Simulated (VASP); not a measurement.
Set up this calculation in VASP 6.6.1, as the native input.

* Task: single point
* Functional: PBE
* Potentials or basis: VASP PAW PBE potentials, release 64 (Hf_pv, Be, Te)
* Cutoff: 520 eV
* k mesh: 8 × 8 × 7
* Occupations: fermi-dirac, width 0.05 eV
* Spin: no spin polarisation
* Further INCAR settings: ALGO = Normal; EDIFF = 1e-07; NBANDS = 16

The structure of HfBeTe lies in POSCAR:

```
HfBeTe
1.0
    3.9910938000      0.0000000000      0.0000000000
   -1.9955469000      3.4563886200      0.0000000000
    0.0000000000      0.0000000000      4.1858667000
Hf Be Te
1 1 1
Direct
    0.6666666700      0.3333333300      0.0000000000
    0.0000000000      0.0000000000      0.5000000000
    0.3333333300      0.6666666700      0.5000000000
```

The cell was built by a generator and needn't be a form met in nature.

The input as run:

INCAR

```
PREC = Accurate
ENCUT = 520
EDIFF = 1E-7
ISMEAR = -1
SIGMA = 0.05
LREAL = F
LASPH = T
NELM = 100
ALGO = Normal
ISIF = 2
LWAVE = F
LCHARG = F
GGA = PE
NBANDS = 16
```

KPOINTS

```
regular mesh
0
Gamma
  8 8 7
```

Potentials or basis: VASP PAW PBE potentials, release 64 (Hf_pv, Be, Te).

Command:

```console
$ cat potpaw_PBE.64/Hf_pv/POTCAR potpaw_PBE.64/Be/POTCAR potpaw_PBE.64/Te/POTCAR > POTCAR
$ mpirun -np 1 vasp_std > vasp.out
```

Results of the run:

```json
{
  "Pressure": "-0.8 GPa",
  "Band gap on the k mesh": "none (metal or under the smearing width)"
}
```

It took 15 s on 1 thread of Intel(R) Xeon(R) 6975P-C (Granite Rapids), on a shared host, peak memory 0.2 GiB.
